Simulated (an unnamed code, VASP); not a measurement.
# Cross-check of HfS2 (1T-HfS2 5 layers, AA) between VASP and the unnamed code, part 2 of 2

Aim: how closely do two programs agree when they are given the same cell, functional and k mesh? The cell is taken from a series of runs on this material, whose earlier steps may have relaxed, scaled, displaced or heated it; both programs get it as it stands.

VASP 6.6.1 and the unnamed code.

So far: Set-up; VASP: single point, PBE with D3(BJ).

## Step 3: unnamed code: single point, PBE with D3(BJ)

Level of this step: the unnamed code beside VASP: Kohn-Sham DFT, plane waves, PBE with D3(BJ) (unnamed code).

The unnamed code runs on its default PAW (the set named soft_2) files.

The same cell, functional, mesh and smearing now go to the unnamed code, which takes its cutoff from its data sets.

input.yaml reads:

```yaml
crystal:
  lattice:
    - [3.6083428838, 0.0, 0.0]
    - [-1.8041714419, 3.1249166029, 0.0]
    - [0.0, 0.0, 44.0134546682]
  atoms:
    - { symbol: S, position: [0.6666666667, 0.3333333333, 0.2044829261] }
    - { symbol: Hf, position: [0.0, 0.0, 0.2376419658] }
    - { symbol: S, position: [0.3333333333, 0.6666666667, 0.2707253465] }
    - { symbol: S, position: [0.6666666667, 0.3333333333, 0.3358654904] }
    - { symbol: Hf, position: [0.0, 0.0, 0.3689328898] }
    - { symbol: S, position: [0.3333333333, 0.6666666667, 0.4019975782] }
    - { symbol: S, position: [0.6666666667, 0.3333333333, 0.4669369961] }
    - { symbol: Hf, position: [0.0, 0.0, 0.5] }
    - { symbol: S, position: [0.3333333333, 0.6666666667, 0.5330630039] }
    - { symbol: S, position: [0.6666666667, 0.3333333333, 0.5980024218] }
    - { symbol: Hf, position: [0.0, 0.0, 0.6310671102] }
    - { symbol: S, position: [0.3333333333, 0.6666666667, 0.6641345096] }
    - { symbol: S, position: [0.6666666667, 0.3333333333, 0.7292746535] }
    - { symbol: Hf, position: [0.0, 0.0, 0.7623580342] }
    - { symbol: S, position: [0.3333333333, 0.6666666667, 0.7955170739] }
kpoints:
  mp_grid: { grid: [18, 18, 1] }
  band_path:
    path: [[0, 0, 0], [0.5, 0, 0], [0.33333333, 0.33333333, 0], [0, 0, 0]]
    npoints: 16
hamiltonian:
  xc: pbe
  dispersion: d3bj
scf:
  occupations: { method: fermi_dirac, width: 0.05 }
  convergence: { dr2_threshold: 1.0e-10 }
efield:
  axis: 3
  dipole_correction: true
  ramp_position: 0.97
  ramp_width: 0.06
  amplitude: 0
output:
  dos: { projected: true, e_range: [-6, 5] }
  bader: true
  write_potential: true
  write_density: true
  volumetric_format: npy
  elf: true
```

Started as:

```bash
> dft run input.yaml --threads 4 --pin off --max-ram 12288MiB --backend cpu --events-out ev --progress --plain --runs-dir out
```

Numbers of over 12 decimals in the logs are rounded to 6 here.

The program printed:

```text
Engine: dft, aarch64-unknown-linux-gnu
Pseudopotentials: kind: paw
Pseudopotential: S, paw, valence charge 6, recommended cutoff 420 eV (normal), S.paw
Pseudopotential: Hf, paw, valence charge 26, recommended cutoff 420 eV (normal), Hf.paw
Functional definition: PBE
  parameter kappa = 0.804
  parameter beta = 0.066725
  exchange = pbe_x(kappa = kappa, mu = beta*pi^2/3)
  correlation = pbe_c(beta = beta)
Crystal: 15 atoms, lattice volume = 496.286 Å³
Basis set: ecut = 420 eV, 9603 PW (Γ)
Bands: 114, of which v1, the nominal top of the filled ones, is band 95 counted from 1 (94 counted from 0)
Symmetry: 6 space group operations
k-points: 37 of 324 (time reversal used)
Non-local potential: S, projectors of the file, l = 0: 2, l = 1: 2, l = 2: 2
Non-local potential: Hf, projectors of the file, l = 0: 3, l = 1: 2, l = 2: 2, l = 3: 3
PAW form: soft (Blöchl's): semilocal exchange-correlation on the pseudo side does not see the compensation charge
PAW one-centre angular grid: S, 110 points (default); XC on 64 Gauss nodes
PAW one-centre angular grid: Hf, 590 points (default); XC on 64 Gauss nodes
Initial density: superposition of atomic densities (neutral atoms: chi_scale 0, normalization atom), corrected by the library's trained network
Initial wavefunctions: pseudopotential atomic-orbital guess
Functional: x = pbe(κ = 0.804, μ = 0.219515), c = pbe(β = 0.066725)
SCF iter   1: F=—  HF=-87655.528210 eV  |F-HF|=—  |Δ(HF+E_count)|=         —  Δρ=1.23e-3  dr2=1.01e-2  ethr=1.77e-3  p=0.000 e·Å  D=1.16e-13 V/Å  ΔV_dip=-0.00 eV  dr2_dipole=2.62e-8  V_vac-E_F(+/−)=5.69/5.69 eV  ⟨swp⟩=6.7  Hψ=16460  notcnv=0  defer=65
efield: sawtooth ramp at fractional position 0.9700 (set: `efield.ramp_position`, or a place that a band, a saddle search or an elastic batch's reference lends), width 0.0600; the density the first Hamiltonian is built on has a dipole p = 0.000 e·Å; the dipole correction subtracts the counter field D = 1.16e-13 V/Å, which shifts the + side's vacuum level by -0.00 eV against the − side's; the planar-averaged density in the ramp window peaks in size at 1.9e-5 e/Å³
preconditioner: auto → Resta (q_TF=auto, 2.325 Å⁻¹)  ε∞=4.1  [insulator: Δε(μ)=1.009 eV  Ē_g=11.639 eV  σ=0.050 eV  W_gap=1.00  n_scr=134 (ndim 8)  ℏωp=20.4 eV  f_vac=0.355  D(μ)=0.00/eV (n_scr^D=0)  ε∞_Penn≈4.1  vacuum switching on, ρ_ref=9.8e-3 e/Å³]
SCF iter   2: F=—  HF=-87655.523552 eV  |F-HF|=—  |Δ(HF+E_count)|=   4.66e-3  Δρ=6.96e-4  dr2=1.88e-3  ethr=5.30e-6  p=-0.000 e·Å  D=-1.97e-5 V/Å  ΔV_dip=0.00 eV  dr2_dipole=4.10e-8  V_vac-E_F(+/−)=5.75/5.75 eV  ⟨swp⟩=2.9  Hψ=9905  notcnv=0  defer=118
SCF iter   3: F=—  HF=-87655.524678 eV  |F-HF|=—  |Δ(HF+E_count)|=   1.13e-3  Δρ=3.30e-4  dr2=5.25e-4  ethr=9.87e-7  p=0.000 e·Å  D=6.75e-6 V/Å  ΔV_dip=-0.00 eV  dr2_dipole=1.24e-8  V_vac-E_F(+/−)=5.72/5.72 eV  ⟨swp⟩=2.0  Hψ=5240  notcnv=0  defer=118
SCF iter   4: F=—  HF=-87655.525234 eV  |F-HF|=—  |Δ(HF+E_count)|=   5.56e-4  Δρ=6.11e-5  dr2=3.81e-5  ethr=2.77e-7  p=-0.000 e·Å  D=-5.87e-6 V/Å  ΔV_dip=0.00 eV  dr2_dipole=8.84e-9  V_vac-E_F(+/−)=5.73/5.73 eV  ⟨swp⟩=2.1  Hψ=5904  notcnv=0  defer=118
SCF iter   5: F=—  HF=-87655.525235 eV  |F-HF|=—  |Δ(HF+E_count)|=   6.18e-7  Δρ=3.00e-5  dr2=1.50e-5  ethr=2.00e-8  p=0.000 e·Å  D=7.45e-6 V/Å  ΔV_dip=-0.00 eV  dr2_dipole=9.23e-9  V_vac-E_F(+/−)=5.73/5.73 eV  ⟨swp⟩=2.3  Hψ=6893  notcnv=0  defer=118
SCF iter   6: F=—  HF=-87655.525206 eV  |F-HF|=—  |Δ(HF+E_count)|=   2.87e-5  Δρ=1.44e-5  dr2=2.84e-6  ethr=7.88e-9  p=-0.000 e·Å  D=-2.58e-6 V/Å  ΔV_dip=0.00 eV  dr2_dipole=1.02e-9  V_vac-E_F(+/−)=5.73/5.73 eV  ⟨swp⟩=2.0  Hψ=6585  notcnv=0  defer=118
SCF iter   7: F=—  HF=-87655.525206 eV  |F-HF|=—  |Δ(HF+E_count)|=   4.79e-7  Δρ=5.60e-6  dr2=2.50e-7  ethr=1.49e-9  p=0.000 e·Å  D=3.31e-7 V/Å  ΔV_dip=-0.00 eV  dr2_dipole=4.07e-11  V_vac-E_F(+/−)=5.73/5.73 eV  ⟨swp⟩=2.1  Hψ=5146  notcnv=0  defer=118
SCF iter   8: F=—  HF=-87655.525207 eV  |F-HF|=—  |Δ(HF+E_count)|=   1.72e-7  Δρ=2.36e-6  dr2=9.22e-8  ethr=1.31e-10  p=-0.000 e·Å  D=-9.44e-7 V/Å  ΔV_dip=0.00 eV  dr2_dipole=1.62e-10  V_vac-E_F(+/−)=5.73/5.73 eV  ⟨swp⟩=2.2  Hψ=7248  notcnv=0  defer=118
SCF iter   9: F=—  HF=-87655.525207 eV  |F-HF|=—  |Δ(HF+E_count)|=   1.11e-8  Δρ=9.69e-7  dr2=6.11e-9  ethr=4.85e-11  p=-0.000 e·Å  D=-6.92e-9 V/Å  ΔV_dip=0.00 eV  dr2_dipole=3.01e-14  V_vac-E_F(+/−)=5.73/5.73 eV  ⟨swp⟩=2.0  Hψ=6894  notcnv=0  defer=118
SCF iter  10: F=—  HF=-87655.525207 eV  |F-HF|=—  |Δ(HF+E_count)|=   5.94e-9  Δρ=3.72e-7  dr2=1.29e-9  ethr=3.22e-12  p=-0.000 e·Å  D=-1.14e-7 V/Å  ΔV_dip=0.00 eV  dr2_dipole=2.26e-12  V_vac-E_F(+/−)=5.73/5.73 eV  ⟨swp⟩=2.0  Hψ=6740  notcnv=0  defer=118
[...]
greatest PAW one-centre occupation: 0.999 electrons in one spin orbital (limit 2), on the Hf atom at site 13 (counted from 0), in its partial waves of l = 0
NSCF: frozen V_eff on 49 k-points
efield: sawtooth ramp at fractional position 0.9700 (kept from the solve that this one continues, or follows in the run), width 0.0600; the density the first Hamiltonian is built on has a dipole p = 0.000 e·Å; the dipole correction subtracts the counter field D = 6.53e-8 V/Å, which shifts the + side's vacuum level by -0.00 eV against the − side's; the planar-averaged density in the ramp window peaks in size at 3.3e-8 e/Å³
WARN: The output density's exchange-correlation potential varies sharply where the density is thin. Do not read a vacuum level from v_tot or v_xc, or from such a field of the output density. On a cell that repeats whose density bears no net charge and no dipole along the vacuum's axis use v_es (v_loc + v_h of the components); under efield.dipole_correction with no amplitude use v_es + v_field, which holds any externa [...]
SCF converged after 11 iterations
Free energy (F): -87655.525207 eV
Harris-Foulkes:  -87655.525207 eV  (|F-HF|=1.46e-11)
Internal energy: -87655.525201 eV  (E = F + TS)
E sigma→0 (E₀):  -87655.525204 eV
Entropy (-TS):   -0.000006 eV (-0.000 meV/atom)
Fermi energy:    4.589917 eV
Dipole field:    D = -0.000001 V/Å  (p = -0.000002 e·Å, saw-weighted, corrected)
Work function:   Φ+ = 5.7338 eV   Φ− = 5.7338 eV
Levels:          The Fermi level and band energies are counted from a zero that moves with the ramp; work functions are not
--- Per-component energies (eV) ---
  E_band       = -1988.651399
  E_kinetic    = 3174.606142
  E_local      = -305360.292820  (includes V_loc(G=0)·N_el)
  E_nonlocal   = -5933.926651
  E_hartree    = 150630.772620
  E_xc         = -2471.606629
  E_vxc        = -2205.474389  (∫ρ·V_xc dr)
  E_paw        = -40637.501255  (= ΣΔE_a)
  E_vpaw       = 7074.892109  (= ΣTr[D̂ρ^β])
  E_aug_tail   = 0.000009  (compensation charges beyond the density's cutoff)
  E_efield     = 0.000000  (sawtooth field / dipole correction)
  E_vefield    = 0.000000  (∫n·V_field dr)
  E_ewald      = 112947.175355
  E_disp       = -4.751972  (pairwise vdW)
  E_smearing   = -0.000006  (= −TS)
  E_closure    = 0.000000  (closes the sum)
  Σ components = -87655.525207   (vs F -87655.525207, Δ=0.00e0)
--- Band table (eV; the first three rows and the last of 37) ---
  k-point 0: bands = [... 91 lower, 4.0012, 4.0212, 4.0212, 4.0506, 6.0040, 6.0040, 6.0191, 6.0191, ... 15 higher]
  k-point 1: bands = [... 91 lower, 3.8605, 3.9071, 3.9304, 4.0699, 6.0255, 6.0428, 6.0633, 6.0798, ... 15 higher]
  k-point 2: bands = [... 91 lower, 3.6832, 3.7117, 3.7992, 4.0634, 5.9880, 6.0074, 6.0285, 6.0428, ... 15 higher]
  k-point 36: bands = [... 91 lower, 2.2225, 2.2225, 2.2854, 2.3932, 6.7051, 6.7552, 6.8149, 6.8658, ... 15 higher]
--- Bader charges: 15 sites ---
  site symbol  charge [e]  shift [e]
     0      S     -1.0662     0.0003
     1     Hf      2.1297     0.0007
     2      S     -1.0635     0.0003
     3      S     -1.0626     0.0003
     4     Hf      2.1251     0.0006
     5      S     -1.0625     0.0003
     6      S     -1.0625     0.0003
     7     Hf      2.1250     0.0006
     8      S     -1.0625     0.0003
     9      S     -1.0625     0.0003
    10     Hf      2.1251     0.0006
    11      S     -1.0626     0.0003
    12      S     -1.0635     0.0003
    13     Hf      2.1297     0.0007
    14      S     -1.0662     0.0003
  estimated error of the sums over rays = 8.8e-4 e
```

It took 3.4 min on 4 threads of Arm Neoverse V1, shared host; peak memory 3 GiB.

In the SCF lines HF is the Harris–Foulkes energy and dr2 the Hartree energy of the density residual, in eV; the loop may stop once dr2 is under the threshold and the program's other checks hold. Hψ counts applications of the Hamiltonian.

## Step 4: Differences

Known differences besides the potentials themselves: the data sets hold 190 valence electrons in the unnamed code (on its default PAW (the set named soft_2) files) and 110 in VASP; the cutoff is 420 eV in the unnamed code and 400 eV in VASP. Total energies have different zeros and are not compared.

Compared:

| quantity | unnamed code | VASP | difference |
| --- | --- | --- | --- |
| gap on the k mesh (eV) | 1.011 | 1.031 | -0.020 |

A gap on the mesh is an upper bound, since the band edges may lie between its points; neither run holds spin-orbit coupling, which can move the band edges of a compound of Hf. Where the cell holds vacuum, a pressure given here is an average over it and none of the material.

## Step 5: Outcome

* difference in gap on the k mesh (single point, PBE with D3(BJ)): -0.020 eV

In words: The difference in gap on the k mesh is -0.020 eV (single point, PBE with D3(BJ)), within the 0.08 eV picked in this series as the mark of a large difference. The data sets hold unlike numbers of valence electrons (190 in the unnamed code and 110 in VASP), so part of the differences may come from the potentials. Such differences can come from data sets, numerical settings and the points named under the comparisons, not from the functional's error against experiment.

[Lines on the potential files, build, host, timing and source positions are cut from VASP's logs without a mark.]

[Logs are printed without paths, hosts, clocks, repeated set-up lines and the standing remarks that a program may print on its own settings, such as how far it seeks lower states.]

[Hosts, paths, dates, database ids (printed as entryN), source tags and the programs' standing remarks are cut or masked in the printed files.]

[VASP runs that did not converge can be left out without a line of their own.]
